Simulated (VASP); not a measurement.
# La (P6/mmm) in VASP: further runs

The runs below take La through relaxation of shape and atoms at fixed volume, relaxation of cell and atoms, single point, with PBE.

All numbers are computed with VASP 6.6.1; they aren't measurements. Logs are shortened: lines on timing, memory, paths and dates and some standing lists are left out, and cuts for length are marked.

## (1) The cell of the first run

It takes space group P6/mmm (No. 191, hexagonal). The conventional cell has a = 4.966 Å, b = 4.966 Å, c = 3.030 Å, α = 90.00°, β = 90.00°, γ = 120.00°. Within 4.0 Å of La (site symmetry 6/mmm) lie 14 La at 3.03 to 3.24 Å. La (site symmetry -6m2) has 11 La at 2.87 to 3.24 Å within 3.8 Å.

This isn't the form of La at room conditions, which is double hcp.

## (2) Relaxation of shape and atoms at fixed volume, PBE

File INCAR:

```
PREC     = Accurate       # precision mode
ENCUT    = 500            # plane-wave cutoff, eV
EDIFF    = 1E-7           # SCF threshold, eV
ISMEAR   = -1             # smearing method
SIGMA    = 0.08           # smearing width, eV
LREAL    = False          # projectors in reciprocal space
LASPH    = True           # aspherical terms in the spheres
NELM     = 200            # most SCF steps
ALGO     = Normal         # electronic algorithm
ISIF     = 4              # what is computed and relaxed
LWAVE    = False          # write WAVECAR
LCHARG   = False          # write CHGCAR
GGA      = PE             # functional
IBRION   = 2              # ionic algorithm
NSW      = 50             # ionic steps
EDIFFG   = -0.005         # ionic threshold
GGA_COMPAT= False        
NELMIN   = 4            
LMAXMIX  = 6              # l up to which the mixer works
```

File KPOINTS:

```
regular mesh
0
Gamma
  7 7 9
```

File POSCAR:

```
La
1.0
    4.9659863529      0.0000000000      0.0000000000
   -2.4829931764      4.3006703365      0.0000000000
    0.0000000000      0.0000000000      3.0300174181
La
3
Direct
    0.0000000000      0.0000000000      0.0000000000
    0.3333333333      0.6666666667      0.5000000000
    0.6666666667      0.3333333333      0.5000000000
```

Potentials or basis: VASP PAW PBE potentials, release 64 (La).

Launch:

```sh
> cat potpaw_PBE.64/La/POTCAR > POTCAR
> mpirun -np 1 vasp_std > vasp.out
```

OUTCAR:

```text
PREC = Accurate
   ENCUT = 500
   EDIFF = 1E-7
   ISMEAR = -1
   LREAL = False
   LASPH = True
   NELM = 200
   ISIF = 4
   GGA = PE
   IBRION = 2
   NSW = 50
   EDIFFG = -0.005
   NELMIN = 4

 ion  position               nearest neighbor table
   1  0.000  0.000  0.000-   2 3.24   3 3.24   2 3.24   3 3.24   3 3.24   3 3.24   2 3.24   2 3.24
                             3 3.24   3 3.24   2 3.24   2 3.24
   2  0.333  0.667  0.500-   3 2.87   3 2.87   3 2.87   1 3.24   1 3.24   1 3.24   1 3.24   1 3.24
                             1 3.24
   3  0.667  0.333  0.500-   2 2.87   2 2.87   2 2.87   1 3.24   1 3.24   1 3.24   1 3.24   1 3.24
                             1 3.24

  LATTYP: Found a hexagonal cell.
 ALAT       =     4.9659863529
 C/A-ratio  =     0.6101541975

  Lattice vectors:

 A1 = (   4.9659863529,   0.0000000000,   0.0000000000)
 A2 = (  -2.4829931764,   4.3006703365,   0.0000000000)
 A3 = (   0.0000000000,   0.0000000000,   3.0300174181)

Analysis of symmetry for initial positions (statically):
=====================================================================
 Subroutine PRICEL returns:
 Original cell was already a primitive cell.

 Routine SETGRP: Setting up the symmetry group for a
 hexagonal supercell.

 Subroutine GETGRP returns: Found 24 space group operations
 (whereof 24 operations were pure point group operations)
 out of a pool of 24 trial point group operations.

The static configuration has the point symmetry D_6h.

Analysis of symmetry for dynamics (positions and initial velocities):
=====================================================================
 Subroutine PRICEL returns:
 Original cell was already a primitive cell.

 Routine SETGRP: Setting up the symmetry group for a
 hexagonal supercell.

 Subroutine GETGRP returns: Found 24 space group operations
 (whereof 24 operations were pure point group operations)
 out of a pool of 24 trial point group operations.

The dynamic configuration has the point symmetry D_6h.

 Subroutine INISYM returns: Found 24 space group operations
 (whereof 24 operations are pure point group operations),
 and found     1 'primitive' translations

----------------------------------------------------------------------------------------

[... 98 lines left out ...]
   IBRION =      2    ionic relax: 0-MD 1-quasi-New 2-CG
   NFREE  =      1    steps in history (QN), initial steepest desc. (CG)
   ISIF   =      4    stress and relaxation
   ISYM   =      2    0-nonsym 1-usesym 2-fastsym
   POTIM  = 0.5000    time-step for ionic-motion
   TEBEG  =    0.0;   TEEND  =   0.0 temperature during run
   PSTRESS=    0.0 pullay stress
   NELECT =      33.0000    total number of electrons
   NUPDOWN=      -1.0000    fix difference up-down
   EMIN   =  10.00;   EMAX   =-10.00  energy-range for DOS
   EFERMI =   0.00;   METHOD = LEGACY
   ISMEAR =    -1;   SIGMA  =   0.08  broadening in eV -4-tet -1-fermi 0-gaus
   EFERMI_NEDOS =   21; number of points for ismear=-14 and -15
   IALGO  =     38    algorithm
   IMIX   =      4    mixing-type and parameters
     AMIX     =   0.40;   BMIX     =  1.00
     AMIX_MAG =   1.60;   BMIX_MAG =  1.00
  volume/ion in A,a.u.               =      21.57       145.57
  Fermi-wavevector in a.u.,A,eV,Ry     =   1.307928  2.471626 23.275160  1.710676
  Thomas-Fermi vector in A             =   2.438630
   LORBIT       =      0    0 simple, 1 ext, 2 COOP (PROOUT), +10 PAW based schemes
   GGA     = PE    functional components
   LHFCALC =     F    Hartree Fock is set to
   AEXX    =    0.0000 exact exchange contribution
   IVDW    =     0    specifies the selected vdW correction
   LEPSILON=     F    determine dielectric tensor
   LRPA    =     F    only Hartree local field effects (RPA)
 conjugate gradient relaxation of ions
 non-spin polarized calculation
  energy-cutoff  :      500.00
  volume of cell :       64.71
 maximum number of plane-waves:      1661
   NGX = 19   NGY = 19   NGZ = 11

--------------------------------------- Ionic step        1  -------------------------------------------

 number of electron      32.9999992 magnetization

 Free energy of the ion-electron system (eV)
  ---------------------------------------------------
  ext. energy  EPLUGINS =         0.00000000
  ---------------------------------------------------
  free energy    TOTEN  =       -11.38483082 eV

  energy without entropy =      -11.30063723  energy(sigma->0) =      -11.34273403

------------------------ aborting loop because EDIFF is reached ----------------------------------------

  FORCE on cell =-STRESS in cart. coord.  units (eV):
  Direction    XX          YY          ZZ          XY          YZ          ZX
  --------------------------------------------------------------------------------------
  -------------------------------------------------------------------------------------
  Total       14.1362741     14.1362741     11.7310577      0.0000000      0.0000000     -0.0000000
  in kB      349.9925002    349.9925002    290.4430263      0.0000000      0.0000000     -0.0000000
  external PRESSURE =     330.1426756 kB  Pullay stress =       0.0000000 kB
[... 98 lines left out ...]
--------------------------------------- Ionic step        4  -------------------------------------------

 number of electron      33.0000001 magnetization

 Free energy of the ion-electron system (eV)
  ---------------------------------------------------
  ext. energy  EPLUGINS =         0.00000000
  ---------------------------------------------------
  free energy    TOTEN  =       -11.41148927 eV

  energy without entropy =      -11.33312821  energy(sigma->0) =      -11.37230874

 E-fermi :  14.5058     XC(G=0): -12.0082

 val. band max:       14.4768287990   @ k =   0.2857   0.0000   0.0000
 cond. band min:      14.5234403596   @ k =   0.4286   0.0000   0.4444
 fundamental gap:      0.0466115606
 Fermi energy:        14.5057923840

 k-point     1 :       0.0000    0.0000    0.0000
  band No.  band energies     occupation
      1     -18.7738      2.00000
      2     -17.3324      2.00000
      3     -17.0862      2.00000
      4      -3.5009      2.00000
      5      -3.5009      2.00000
      6      -2.9159      2.00000
[... 541 lines left out ...]
     19      16.2863      0.00000
     20      16.4188      0.00000

 [... further k-points ...]

------------------------ aborting loop because EDIFF is reached ----------------------------------------

  FORCE on cell =-STRESS in cart. coord.  units (eV):
  Direction    XX          YY          ZZ          XY          YZ          ZX
  --------------------------------------------------------------------------------------
  -------------------------------------------------------------------------------------
  Total       13.1918978     13.1918978     13.1743534      0.0000000     -0.0000000     -0.0000000
  in kB      326.6111911    326.6111911    326.1768184      0.0000000     -0.0000000     -0.0000000
  external PRESSURE =     326.4664002 kB  Pullay stress =       0.0000000 kB
[... 18 lines left out ...]
  FREE ENERGIE OF THE ION-ELECTRON SYSTEM (eV)
  ---------------------------------------------------
  free  energy   TOTEN  =       -11.4114892677 eV

  energy  without entropy=      -11.3331282121  energy(sigma->0) =      -11.37230874

 reached required accuracy - stopping structural energy minimisation
```

OSZICAR:

```text
N       E                     dE             d eps       ncg     rms          rms(c)
DAV:   1     0.396217405333E+03    0.39622E+03   -0.10344E+04  1648   0.235E+03
DAV:   2     0.529218042942E+02   -0.34330E+03   -0.33876E+03  2656   0.499E+02
[... 39 lines left out ...]
   3 F= -.11411485E+02 E0= -.11372320E+02  d E =-.266537E-01
       N       E                     dE             d eps       ncg     rms          rms(c)
DAV:   1    -0.114115515703E+02   -0.67040E-04   -0.43705E-03  2704   0.142E+00    0.379E-02
DAV:   2    -0.114115029712E+02    0.48599E-04   -0.16126E-04  2764   0.163E-01    0.181E-02
DAV:   3    -0.114114890326E+02    0.13939E-04   -0.55230E-05  2976   0.964E-02    0.420E-03
DAV:   4    -0.114114892840E+02   -0.25139E-06   -0.34171E-06  2784   0.177E-02    0.274E-03
DAV:   5    -0.114114892677E+02    0.16308E-07   -0.34005E-07  1688   0.683E-03
   4 F= -.11411489E+02 E0= -.11372309E+02  d E =-.266584E-01
```

Wall time 2.5 min (1 thread of Intel Xeon Platinum 8488C (Sapphire Rapids), shared host); peak memory 0.22 GiB.

Results:

```yaml
Free_energy: -11.4115 eV
Energy_gained_by_relaxing: 8.9 meV/atom
Ionic_steps: 4
Pressure_after_relaxing: 32.6 GPa
Band_gap_on_the_k_mesh: zero (an odd number of electrons rules out a gap without spin polarisation)
```

The path:
```
step  energy change (eV)  largest force (eV/Å)  pressure (GPa)  volume (Å³)
   1              0.0000                0.0000           33.01        64.71
   2             -0.0244                0.0000           32.65        64.71
   3             -0.0267                0.0000           32.65        64.71
   4             -0.0267                0.0000           32.65        64.71
```

Final structure:
```
La
1.0
     5.01638    0.00000    0.00000
    -2.50819    4.34431    0.00000
     0.00000    0.00000    2.96945
La
3
Direct
  0.00000 0.00000 0.00000
  0.33333 0.66667 0.50000
  0.66667 0.33333 0.50000
```

Caveat: spin-orbit coupling is left out, which moves the levels of the heavy elements.

## (3) Relaxation of shape and atoms at fixed volume, PBE

This run uses another cell than the first one, of 29.01 Å³/atom.

File INCAR:

```
PREC     = Accurate       # precision mode
ENCUT    = 500            # plane-wave cutoff, eV
EDIFF    = 1E-7           # SCF threshold, eV
ISMEAR   = -1             # smearing method
SIGMA    = 0.08           # smearing width, eV
LREAL    = F              # projectors in reciprocal space
LASPH    = T              # aspherical terms in the spheres
NELM     = 200            # most SCF steps
ALGO     = Normal         # electronic algorithm
ISIF     = 4              # what is computed and relaxed
LWAVE    = F              # write WAVECAR
LCHARG   = F              # write CHGCAR
GGA      = PE             # functional
IBRION   = 2              # ionic algorithm
NSW      = 50             # ionic steps
EDIFFG   = -0.005         # ionic threshold
GGA_COMPAT= F            
NELMIN   = 4            
LMAXMIX  = 6              # l up to which the mixer works
```

KPOINTS is that of step 2.

File POSCAR:

```
La
1.0
    5.4814365514      0.0000000000      0.0000000000
   -2.7407182757      4.7470633028      0.0000000000
    0.0000000000      0.0000000000      3.3445215204
La
3
Direct
    0.0000000000      0.0000000000      0.0000000000
    0.3333333333      0.6666666667      0.5000000000
    0.6666666667      0.3333333333      0.5000000000
```

Potentials or basis: VASP PAW PBE potentials, release 64 (La).

Launch:

```sh
> cat potpaw_PBE.64/La/POTCAR > POTCAR
> mpirun -np 1 vasp_std > vasp.out
```

Wall time 2.6 min (1 thread of Intel Xeon Platinum 8488C (Sapphire Rapids), shared host); peak memory 0.22 GiB.

Results (log left out):

```yaml
Free_energy: -13.9993 eV
Energy_gained_by_relaxing: 3.0 meV/atom
Ionic_steps: 3
Pressure_after_relaxing: 9.1 GPa
Band_gap_on_the_k_mesh: zero (an odd number of electrons rules out a gap without spin polarisation)
```

The path:
| step | energy change (eV) | largest force (eV/Å) | pressure (GPa) | volume (Å³) |
| --- | --- | --- | --- | --- |
| 1 | 0.0000 | 0.0000 | 9.21 | 87.03 |
| 2 | -0.0068 | 0.0000 | 9.17 | 87.03 |
| 3 | -0.0091 | 0.0000 | 9.15 | 87.03 |

Final structure:
```xyz
3
Lattice="5.5359 0.0000 0.0000 -2.7680 4.7943 0.0000 0.0000 0.0000 3.2790" Properties=species:S:1:pos:R:3 pbc="T T T"
La    0.0000    0.0000    3.2790
La    0.0000    3.1962    1.6395
La    2.7680    1.5981    1.6395
```

Levels at points of the mesh, in eV from the Fermi level:
| k point | band 13 | band 14 | band 15 | band 16 | band 17 | band 18 | band 19 | band 20 |
| --- | --- | --- | --- | --- | --- | --- | --- | --- |
| (0.00, 0.00, 0.00) | -2.75 | -1.93 | 0.47 | 0.86 | 0.86 | 0.99 | 1.04 | 1.04 |

Caveat: the highest band is partly filled, so the run has too few bands; spin-orbit coupling is left out, which moves the levels of the heavy elements.

## (4) Relaxation of shape and atoms at fixed volume, PBE

This run uses another cell than the first one, of 32.73 Å³/atom.

File INCAR:

```
SYSTEM = La
ALGO = Normal ; EDIFF = 1E-7
EDIFFG = -0.005 ; ENCUT = 500
GGA = PE ; GGA_COMPAT = .False.
IBRION = 2 ; ISIF = 4
ISMEAR = -1 ; LASPH = .True.
LCHARG = .False. ; LMAXMIX = 6
LREAL = .False. ; LWAVE = .False.
NELM = 200 ; NELMIN = 4
NSW = 50 ; PREC = Accurate
SIGMA = 0.08
```

File KPOINTS:

```
k-points
0
Gamma
  7 7 9
  0 0 0
```

File POSCAR:

```
La
1.0
    5.7063325981      0.0000000000      0.0000000000
   -2.8531662990      4.9418289924      0.0000000000
    0.0000000000      0.0000000000      3.4817427873
La
3
Direct
    0.0000000000      0.0000000000      0.0000000000
    0.3333333333      0.6666666667      0.5000000000
    0.6666666667      0.3333333333      0.5000000000
```

Potentials or basis: VASP PAW PBE potentials, release 64 (La).

Launch:

```sh
> cat potpaw_PBE.64/La/POTCAR > POTCAR
> mpirun -np 1 vasp_std > vasp.out
```

OUTCAR:

```text
SYSTEM = La
   EDIFF = 1E-7
   EDIFFG = -0.005
   ENCUT = 500
   GGA = PE
   IBRION = 2
   ISIF = 4
   ISMEAR = -1
   LASPH = .True.
   LREAL = .False.
   NELM = 200
   NELMIN = 4
   NSW = 50
   PREC = Accurate

 ion  position               nearest neighbor table
   1  0.000  0.000  0.000-
   2  0.333  0.667  0.500-   3 3.29   3 3.29   3 3.29
   3  0.667  0.333  0.500-   2 3.29   2 3.29   2 3.29

  LATTYP: Found a hexagonal cell.
 ALAT       =     5.7063325981
 C/A-ratio  =     0.6101541975

  Lattice vectors:

 A1 = (   5.7063325981,   0.0000000000,   0.0000000000)
 A2 = (  -2.8531662990,   4.9418289924,   0.0000000000)
 A3 = (   0.0000000000,   0.0000000000,   3.4817427873)

Analysis of symmetry for initial positions (statically):
=====================================================================
 Subroutine PRICEL returns:
 Original cell was already a primitive cell.

 Routine SETGRP: Setting up the symmetry group for a
 hexagonal supercell.

[... 172 lines left out ...]

  FORCE on cell =-STRESS in cart. coord.  units (eV):
  Direction    XX          YY          ZZ          XY          YZ          ZX
  --------------------------------------------------------------------------------------
  -------------------------------------------------------------------------------------
  Total        2.6975057      2.6975057      2.1963099      0.0000000     -0.0000000     -0.0000000
  in kB       44.0181177     44.0181177     35.8395643      0.0000000     -0.0000000     -0.0000000
  external PRESSURE =      41.2919332 kB  Pullay stress =       0.0000000 kB
[... 98 lines left out ...]
--------------------------------------- Ionic step        4  -------------------------------------------

 number of electron      32.9999999 magnetization

 Free energy of the ion-electron system (eV)
  ---------------------------------------------------
  ext. energy  EPLUGINS =         0.00000000
  ---------------------------------------------------
  free energy    TOTEN  =       -14.44856936 eV

  energy without entropy =      -14.36767452  energy(sigma->0) =      -14.40812194

 E-fermi :   9.1088     XC(G=0): -10.0831

 val. band max:        9.1039175955   @ k =   0.1429   0.0000   0.2222
 cond. band min:       9.1114343209   @ k =   0.2857   0.0000   0.1111
 fundamental gap:      0.0075167254
 Fermi energy:         9.1087956406

 k-point     1 :       0.0000    0.0000    0.0000
  band No.  band energies     occupation
      1     -23.6648      2.00000
      2     -23.2993      2.00000
      3     -23.2282      2.00000
      4      -7.9183      2.00000
      5      -7.9183      2.00000
      6      -7.5493      2.00000
[... 541 lines left out ...]
     19       9.7559      0.00061
     20       9.8077      0.00032

 [... further k-points ...]

------------------------ aborting loop because EDIFF is reached ----------------------------------------

  FORCE on cell =-STRESS in cart. coord.  units (eV):
  Direction    XX          YY          ZZ          XY          YZ          ZX
  --------------------------------------------------------------------------------------
  -------------------------------------------------------------------------------------
  Total        2.4806146      2.4806146      2.4771702      0.0000000     -0.0000000      0.0000000
  in kB       40.4788712     40.4788712     40.4226655      0.0000000     -0.0000000      0.0000000
  external PRESSURE =      40.4601359 kB  Pullay stress =       0.0000000 kB
[... 18 lines left out ...]
  FREE ENERGIE OF THE ION-ELECTRON SYSTEM (eV)
  ---------------------------------------------------
  free  energy   TOTEN  =       -14.4485693608 eV

  energy  without entropy=      -14.3676745166  energy(sigma->0) =      -14.40812194

 reached required accuracy - stopping structural energy minimisation
```

OSZICAR:

```text
N       E                     dE             d eps       ncg     rms          rms(c)
DAV:   1     0.406129046258E+03    0.40613E+03   -0.10930E+04  1632   0.222E+03
DAV:   2     0.514362381335E+02   -0.35469E+03   -0.35071E+03  2800   0.430E+02
DAV:   3    -0.707974587191E+01   -0.58516E+02   -0.57897E+02  2620   0.260E+02
DAV:   4    -0.133179602684E+02   -0.62382E+01   -0.57451E+01  3184   0.785E+01
[... 37 lines left out ...]
DAV:   2    -0.144486165024E+02    0.17402E-03   -0.51175E-04  2680   0.288E-01    0.334E-02
DAV:   3    -0.144485693391E+02    0.47163E-04   -0.20922E-04  2896   0.172E-01    0.821E-03
DAV:   4    -0.144485691397E+02    0.19947E-06   -0.12320E-05  2888   0.353E-02    0.460E-03
DAV:   5    -0.144485693082E+02   -0.16850E-06   -0.72676E-07  2488   0.983E-03    0.251E-03
DAV:   6    -0.144485693608E+02   -0.52654E-07   -0.10907E-07  1264   0.533E-03
   4 F= -.14448569E+02 E0= -.14408122E+02  d E =-.343956E-02
```

It took 4.1 min on 1 thread of Intel Xeon Platinum 8488C (Sapphire Rapids), shared host; peak memory 0.26 GiB.

Results:

| Item | Value |
| --- | --- |
| Free energy | -14.4486 eV |
| Energy gained by relaxing | 1.1 meV/atom |
| Ionic steps | 4 |
| Pressure after relaxing | 4.0 GPa |
| Band gap on the k mesh | zero (an odd number of electrons rules out a gap without spin polarisation) |

Step by step:
| step | energy change (eV) | largest force (eV/Å) | pressure (GPa) | volume (Å³) |
| --- | --- | --- | --- | --- |
| 1 | 0.0000 | 0.0000 | 4.13 | 98.18 |
| 2 | -0.0022 | 0.0000 | 4.09 | 98.18 |
| 3 | -0.0034 | 0.0000 | 4.04 | 98.18 |
| 4 | -0.0034 | 0.0000 | 4.05 | 98.18 |

Final structure:
```yaml
crystal:
  lattice:
    - [5.74553, 0.00000, 0.00000]
    - [-2.87277, 4.97578, 0.00000]
    - [0.00000, 0.00000, 3.43440]
  atoms:
    - { symbol: La, position: [0.00000, 0.00000, 0.00000] }
    - { symbol: La, position: [0.33333, 0.66667, 0.50000] }
    - { symbol: La, position: [0.66667, 0.33333, 0.50000] }
```

Caveat: the highest band is partly filled, so the run has too few bands; spin-orbit coupling is left out, which moves the levels of the heavy elements.

[end of part 1 of 2]

The gap in the log of VASP goes by the Fermi energy; the results here count the filled bands.